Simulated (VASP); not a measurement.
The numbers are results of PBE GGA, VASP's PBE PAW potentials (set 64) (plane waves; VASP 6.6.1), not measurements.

Input for VASP

### POSCAR
```
TiO2
1
    5.0373840000     0.0000000000     0.0000000000
    0.0000000000     8.9946860000     0.0000000000
    0.0000000000     0.0000000000     5.3406570000
Ti O
8 16
Direct
  0.1379100000   0.3710300000   0.4025800000
  0.8620900000   0.6289700000   0.5974200000
  0.3620900000   0.6289700000   0.9025800000
  0.6379100000   0.3710300000   0.0974200000
  0.6379100000   0.1289700000   0.5974200000
  0.3620900000   0.8710300000   0.4025800000
  0.8620900000   0.8710300000   0.0974200000
  0.1379100000   0.1289700000   0.9025800000
  0.4647100000   0.2697100000   0.3899900000
  0.5352900000   0.7302900000   0.6100100000
  0.0352900000   0.7302900000   0.8899900000
  0.9647100000   0.2697100000   0.1100100000
  0.9647100000   0.2302900000   0.6100100000
  0.0352900000   0.7697100000   0.3899900000
  0.5352900000   0.7697100000   0.1100100000
  0.4647100000   0.2302900000   0.8899900000
  0.8166300000   0.0104800000   0.8511900000
  0.1833700000   0.9895200000   0.1488100000
  0.6833700000   0.9895200000   0.3511900000
  0.3166300000   0.0104800000   0.6488100000
  0.3166300000   0.4895200000   0.1488100000
  0.6833700000   0.5104800000   0.8511900000
  0.1833700000   0.5104800000   0.6488100000
  0.8166300000   0.4895200000   0.3511900000
```

**KPOINTS**
```
Automatic mesh
0
Gamma
5 3 5
0 0 0
```

**INCAR**
```
ALGO=Normal
EDIFF=1E-6
ENCUT=400
GGA=PE
ISIF=2
ISMEAR=0
LASPH=.True.
LCHARG=.False.
LMAXMIX=4
LORBIT=11
LREAL=Auto
LWAVE=.False.
NEDOS=601
NELM=100
PREC=Accurate
SIGMA=0.01
SYSTEM=TiO2
```

POTCAR, in this order: Ti_sv O (PBE.64 set). Program: vasp_std.

At this cut-off the stress carries a Pulay error, which pulls relaxed volumes low. Gaps are read on the run's mesh, which can miss a band edge.

What does the run give for the energy per atom (σ→0), pressure, largest force, band gap (on the k-mesh)?

```
Quantity                          Result
------------------------  --------------
energy per atom (σ→0)     -8.912 eV/atom
band gap (on the k-mesh)         2.45 eV
pressure                       15.59 GPa
largest force                 0.558 eV/Å
```

**OSZICAR**
```
...
DAV:  12    -0.213898218582E+03   -0.35445E-03   -0.21712E-03  5643   0.205E-01    0.807E-02
DAV:  13    -0.213898177422E+03    0.41161E-04   -0.66560E-04  6104   0.103E-01    0.499E-02
DAV:  14    -0.213898174684E+03    0.27377E-05   -0.15064E-04  5649   0.580E-02    0.288E-02
DAV:  15    -0.213898170417E+03    0.42670E-05   -0.78820E-05  5760   0.341E-02    0.958E-03
DAV:  16    -0.213898172466E+03   -0.20494E-05   -0.25699E-05  5853   0.234E-02    0.128E-02
DAV:  17    -0.213898170822E+03    0.16444E-05   -0.68416E-06  4536   0.144E-02    0.285E-03
DAV:  18    -0.213898170936E+03   -0.11426E-06   -0.82733E-07  2637   0.460E-03
   1 F= -.21389817E+03 E0= -.21389817E+03  d E =-.196667E-49
```

The structure is brookite TiO2 (Pbca) from a computed database, with its cell scaled to a compressed volume, hence the large positive pressure. Neither the cell nor the atoms were relaxed at this level. The run is one of a series of settings (NEDOS = 601, KPOINTS 5×3×5 Γ-centred mesh against the base run), some of them coarse on purpose.
